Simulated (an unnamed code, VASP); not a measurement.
# CdF2 in two plane-wave programs, part 2 of 2

Wanted: the spread between two codes on one cell, functional and k mesh. The cell is taken from a series of runs on this material, whose earlier steps may have relaxed, scaled, displaced or heated it; both programs get it as it stands.

VASP 6.6.1 and the unnamed code.

So far: Set-up; VASP: zone-centre phonons, PBE.

## 3. The unnamed code: zone-centre phonons, PBE

Level of this step: the unnamed code beside VASP: Kohn-Sham DFT, plane waves, PBE (unnamed code).

The unnamed code runs on its PAW soft_1 files.

The same cell, functional and mesh now go to the unnamed code, which takes its cutoff from its data sets.

File input.yaml:

```yaml
crystal:
  lattice:
    - [3.6958821455, 0.0, 0.0]
    - [-1.8479410728, 3.0776229111, 0.0]
    - [0.0, 0.0, 27.6]
  atoms:
    - { symbol: Cd, position: [0.0, 0.0, 0.3623188406] }
    - { symbol: F, position: [0.3336144965, 0.667228993, 0.3967662955] }
    - { symbol: F, position: [0.6663855035, 0.332771007, 0.3278713857] }
  periodic: [true, true, false]
kpoints:
  mp_grid: { grid: [9, 9, 1] }
hamiltonian:
  xc: pbe
  pseudopotentials: { kind: paw, paw: { folder: soft_1 } }
scf:
  occupations: { method: fixed }
output:
  eigenvalues: true
phonons:
  method: dfpt
```

Launch:

```bash
$ dft run input.yaml --threads 4 --pin off --max-ram 16384MiB --backend cpu --events-out ev --progress --plain --runs-dir out
```

Numbers of over 12 decimals in the logs are rounded to 6 here.

Log:

```text
Warning: crystal.symmetry: narrowed to the stabiliser of the run's FFT grids — unitary ops 4 → 2. A phonons.method: dfpt run fills in the rows of the dynamical matrix that it does not solve by its symmetry operations, which is exact only for operations that map its FFT grids onto themselves: filled in by any other, the frequencies could depend on the order in which like atoms are typed, or, by more than the grids' own error, on where the crystal sits among the grids' points. Excluded: 2 operations. The run can therefore solve more perturbations, solve them on more k-points, or both, and cost more. [rest of the remark cut]
Engine: dft, aarch64-unknown-linux-gnu
Pseudopotentials: kind: paw
Pseudopotential: Cd, paw, valence charge 20, recommended cutoff 420 eV (normal), soft_1/Cd.paw
Pseudopotential: F, paw, valence charge 7, recommended cutoff 420 eV (normal), soft_1/F.paw
Functional definition: PBE
  parameter kappa = 0.804
  parameter beta = 0.066725
  exchange = pbe_x(kappa = kappa, mu = beta*pi^2/3)
  correlation = pbe_c(beta = beta)
Crystal: 3 atoms, lattice volume = 313.937 Å³
Basis set: ecut = 420 eV, 6069 PW (Γ), exchange–correlation on 60×60×384 points (8 copies of the dense FFT grid, shifted against one another)
Bands: 21, of which v1, the nominal top of the filled ones, is band 17 counted from 1 (16 counted from 0)
Symmetry: 4 space group operations
k-points: 25 of 81 (irreducible under 2 space group operations, time reversal used)
Non-local potential: Cd, projectors of the file, l = 0: 3, l = 1: 2, l = 2: 2, l = 3: 1
Non-local potential: F, projectors of the file, l = 0: 2, l = 1: 2, l = 2: 1
PAW form: soft (Blöchl's): semilocal exchange-correlation on the pseudo side does not see the compensation charge
PAW one-centre angular grid: Cd, 590 points (default); XC on 64 Gauss nodes
PAW one-centre angular grid: F, 110 points (default); XC on 64 Gauss nodes
Initial density: superposition of atomic densities (neutral atoms: chi_scale 0, normalization atom)
Initial wavefunctions: pseudopotential atomic-orbital guess
Functional: x = pbe(κ = 0.804, μ = 0.219515), c = pbe(β = 0.066725)
SCF iter   1: F=—  HF=-9873.948096 eV  |F-HF|=—  |Δ(HF+E_count)|=         —  Δρ=4.48e-2  dr2=6.34e0  ethr=3.10e-3  ⟨swp⟩=6.1  Hψ=2355  notcnv=0  defer=40
preconditioner: auto → none  [insulator: Δε(μ)=4.742 eV  Ē_g=14.999 eV  n_scr=16 (ndim 8)  ℏωp=10.7 eV  f_vac=0.827  ε∞_Penn≈1.5]
SCF iter   2: F=—  HF=-9872.592447 eV  |F-HF|=—  |Δ(HF+E_count)|=    1.36e0  Δρ=3.72e-2  dr2=2.12e0  ethr=3.10e-3  ⟨swp⟩=4.1  Hψ=1399  notcnv=0  defer=50
SCF iter   3: F=—  HF=-9872.034519 eV  |F-HF|=—  |Δ(HF+E_count)|=   5.58e-1  Δρ=6.73e-3  dr2=1.06e-1  ethr=3.10e-3  ⟨swp⟩=3.0  Hψ=1272  notcnv=0  defer=44
SCF iter   4: F=—  HF=-9872.014077 eV  |F-HF|=—  |Δ(HF+E_count)|=   2.04e-2  Δρ=1.69e-3  dr2=6.73e-3  ethr=3.12e-4  ⟨swp⟩=4.0  Hψ=1322  notcnv=0  defer=50
SCF iter   5: F=—  HF=-9872.012301 eV  |F-HF|=—  |Δ(HF+E_count)|=   1.78e-3  Δρ=2.35e-4  dr2=8.96e-5  ethr=1.98e-5  ⟨swp⟩=3.3  Hψ=1081  notcnv=0  defer=50
SCF iter   6: F=—  HF=-9872.012326 eV  |F-HF|=—  |Δ(HF+E_count)|=   2.56e-5  Δρ=1.12e-4  dr2=2.86e-5  ethr=2.64e-7  ⟨swp⟩=3.2  Hψ=1192  notcnv=0  defer=50
SCF iter   7: F=—  HF=-9872.012321 eV  |F-HF|=—  |Δ(HF+E_count)|=   5.91e-6  Δρ=3.73e-5  dr2=3.35e-6  ethr=8.42e-8  ⟨swp⟩=2.7  Hψ=921  notcnv=0  defer=49
SCF iter   8: F=—  HF=-9872.012397 eV  |F-HF|=—  |Δ(HF+E_count)|=   7.68e-5  Δρ=6.08e-6  dr2=7.11e-8  ethr=9.86e-9  ⟨swp⟩=2.7  Hψ=885  notcnv=0  defer=47
SCF iter   9: F=—  HF=-9872.012397 eV  |F-HF|=—  |Δ(HF+E_count)|=   5.34e-9  Δρ=4.00e-7  dr2=2.48e-10  ethr=2.09e-10  ⟨swp⟩=3.1  Hψ=1155  notcnv=0  defer=46
SCF iter  10: F=-9872.012397 eV  HF=-9872.012397 eV  |F-HF|=3.82e-11  |Δ(HF+E_count)|=  1.27e-10  Δρ=2.21e-7  dr2=8.67e-11  ethr=1.00e-12  ⟨swp⟩=19.7  Hψ=4912  notcnv=0
SCF 1 converged in 10 iterations: F = -9872.012397 eV  dr2 = 8.67e-11
  greatest PAW one-centre occupation: 1.000 electrons in one spin orbital (limit 2), on the Cd atom at site 0 (counted from 0), in its partial waves of l = 1
DFPT response loops at Γ: preconditioner auto → none (the input reference at scf.mixing.eps_inf says where Resta's filter doesn't serve); β = 0.50; Broyden in place of MSR1
SCF converged after 10 iterations
Free energy (F): -9872.012397 eV
Harris-Foulkes:  -9872.012397 eV  (|F-HF|=3.82e-11)
Internal energy: -9872.012397 eV  (E = F + TS)
E sigma→0 (E₀):  -9872.012397 eV
Fermi energy:    -8.644390 eV
--- Per-component energies (eV) ---
  E_band       = -990.022219
  E_kinetic    = 833.193399
  E_local      = -59908.851908  (includes V_loc(G=0)·N_el)
  E_nonlocal   = 297.761153
  E_hartree    = 29442.995715
  E_xc         = -308.725397
  E_vxc        = -391.027410  (∫ρ·V_xc dr)
  E_paw        = -4511.698132  (= ΣΔE_a)
  E_vpaw       = -707.089679  (= ΣTr[D̂ρ^β])
  E_aug_tail   = 0.001785  (compensation charges beyond the density's cutoff)
  E_ewald      = 24283.310987
  E_smearing   = -0.000000  (= −TS)
  E_closure    = -0.000000  (closes the sum)
  Σ components = -9872.012397   (vs F -9872.012397, Δ=0.00e0)
--- Band table (eV; the first three rows and the last of 25) ---
  k-point 0: bands = [... 13 lower, -9.7488, -9.3828, -8.7436, -8.6681, -4.8775, -1.5046 (-1.5046°), -0.0809, 0.2185]
  k-point 1: bands = [... 13 lower, -9.7183, -9.3394, -8.8027, -8.7681, -4.5353, -1.2847 (-1.2847°), 0.1023, 0.4194]
  k-point 2: bands = [... 13 lower, -9.8983, -9.2240, -9.0788, -8.7911, -3.6653, -0.6863 (-0.6863°), 0.6407, 1.0132]
  k-point 24: bands = [... 13 lower, -10.1562, -9.5962, -9.0099, -8.7957, -2.1759, 0.5683 (0.5683°), 1.6347, 2.3782]
  ° read free of the cell's end (the report's vacuum.weakly_bound_levels)
--- Phonons (Γ-DFPT): 9 representative perturbations + reference, on 25 of 81 k-points (Σ response iterations 34) ---
  ASR residual: 2.691e-4 → 0.000e0 eV/Å²; symmetrization residual: 6.975e-6 eV/Å²
  The last average, over the group as it would stand without the narrowing to the FFT grids, took up to 1.283e-6 eV/Å² of the zone centre's force constants
  ASR residual per site (eV/Å²): 1.48e-5 2.69e-4 2.69e-4
  Γ frequencies (cm⁻¹): 0.00 0.00 0.00 217.34 222.09 232.02 245.76 276.66 295.68
  non-analytic LO–TO correction: not included (Born effective charges unavailable; polar crystals: no LO–TO splitting at Γ)
```

Run time: 33 s. Hardware: 4 threads of Arm Neoverse V2, shared host; peak memory 1 GiB.

## 4. Differences

Known differences besides the potentials themselves: fixed occupations in the unnamed code, narrow Gaussian smearing in VASP; the unnamed code cuts the interaction across the vacuum, VASP repeats the sheet with a dipole correction; the data sets differ in valence electrons: 34 a cell in the unnamed code, 26 in VASP; the data sets hold 34 valence electrons in the unnamed code (PAW soft_1 files) and 26 in VASP; the cutoff is 420 eV in the unnamed code and 600 eV in VASP. Total energies have different zeros and are not compared.

Both answers:

```
             quantity  unnamed  VASP  difference
optical mode 1 (cm⁻¹)   217.3  226.3     -3.95 %
optical mode 2 (cm⁻¹)   222.1  235.6     -5.74 %
optical mode 3 (cm⁻¹)   232.0  240.2     -3.42 %
optical mode 4 (cm⁻¹)   245.8  255.6     -3.86 %
optical mode 5 (cm⁻¹)   276.7  279.0     -0.84 %
optical mode 6 (cm⁻¹)   295.7  296.7     -0.33 %
```

Modes are paired by rising frequency and degeneracy, not by their patterns, so a pair may still set unlike modes beside each other.

## 5. Outcome

* r.m.s. difference of the optical zone-centre modes, each program's sorted by frequency (zone-centre phonons, PBE): 8.5 cm⁻¹
* difference in optical mode 2 (zone-centre phonons, PBE): -5.7 %

What this shows: The r.m.s. difference of the optical zone-centre modes, each program's sorted by frequency is 8.5 cm⁻¹ (zone-centre phonons, PBE). Among the rows given in per cent, the largest difference of the zone-centre phonons, PBE pair is in optical mode 2, -5.7 %. What causes the difference of the zone-centre phonons, PBE pair stays open here. How closely two codes agree says nothing of how well the functional describes the real material.

[Lines on the potential files, build, host, timing and source positions are cut from VASP's logs without a mark.]

[Logs are printed without paths, hosts, clocks, repeated set-up lines and the standing remarks that a program may print on its own settings, such as how far it seeks lower states.]

[Hosts, paths, dates, database ids (printed as entryN), source tags and the programs' standing remarks are cut or masked in the printed files.]
